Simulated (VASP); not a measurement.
A convergence study with VASP on Mg2Si (antifluorite): a few settings are varied, all else stays as given below, so the limit is that of these other settings. The cell's lengths are 1 % over those of the tabulated start and one atom is moved, so it is off equilibrium.

```
CELL_PARAMETERS angstrom
      0.00000     3.20675     3.20675
      3.20675     0.00000     3.20675
      3.20675     3.20675     0.00000
ATOMIC_POSITIONS crystal
  Mg 0.25000 0.25000 0.25000
  Mg 0.75000 0.75000 0.75000
  Si 0.99055 0.00945 0.00945
```

Level of theory: LDA (Ceperley-Alder, Perdew-Zunger), VASP's LDA PAW potentials (set 64) (plane waves; VASP). The last row used: 550 eV cut-off, 5×5×5 Γ-centred mesh, Gaussian smearing of 0.050 eV, potentials Mg Si.

| setting | E (eV/atom) | pressure (GPa) | electronic steps |
|---|---|---|---|
| ALGO = Normal, EDIFF = 1E-2 | -3.3331 | -3.83 | 8 |
| ALGO = Normal, EDIFF = 1E-3 | -3.3330 | -3.94 | 9 |
| ALGO = Normal, EDIFF = 1E-4 | -3.3330 | -3.95 | 9 |
| ALGO = Normal, EDIFF = 1E-5 | -3.3330 | -3.98 | 11 |
| ALGO = Normal, EDIFF = 1E-6 | -3.3330 | -3.98 | 11 |
| ALGO = Normal, EDIFF = 1E-7 | -3.3330 | -3.97 | 12 |
| ALGO = Normal, EDIFF = 1E-8 | -3.3330 | -3.97 | 13 |
| ALGO = Normal, EDIFF = 1E-9 | -3.3330 | -3.97 | 14 |
| ALGO = Fast, EDIFF = 1E-2 | -3.3340 | -3.25 | 8 |
| ALGO = Fast, EDIFF = 1E-3 | -3.3332 | -4.31 | 10 |
| ALGO = Fast, EDIFF = 1E-4 | -3.3330 | -3.98 | 12 |
| ALGO = Fast, EDIFF = 1E-5 | -3.3330 | -3.96 | 13 |
| ALGO = Fast, EDIFF = 1E-6 | -3.3330 | -3.98 | 15 |
| ALGO = Fast, EDIFF = 1E-7 | -3.3330 | -3.98 | 16 |
| ALGO = Fast, EDIFF = 1E-8 | -3.3330 | -3.98 | 17 |
| ALGO = Fast, EDIFF = 1E-9 | -3.3330 | -3.98 | 20 |
| ALGO = All, EDIFF = 1E-2 | -3.3328 | -3.99 | 9 |
| ALGO = All, EDIFF = 1E-3 | -3.3330 | -3.97 | 10 |
| ALGO = All, EDIFF = 1E-4 | -3.3330 | -3.98 | 11 |
| ALGO = All, EDIFF = 1E-5 | -3.3330 | -3.97 | 12 |
| ALGO = All, EDIFF = 1E-6 | -3.3330 | -3.98 | 13 |
| ALGO = All, EDIFF = 1E-7 | -3.3330 | -3.98 | 14 |
| ALGO = All, EDIFF = 1E-8 | -3.3330 | -3.98 | 15 |
| ALGO = All, EDIFF = 1E-9 | -3.3330 | -3.98 | 17 |

Left out are rungs that failed or repeat a setting and relaxations that didn't move; long series are thinned to 24 rows.

The compound is Mg2Si in the antifluorite structure. The cell was not relaxed at this level, it is distorted from the ideal structure.
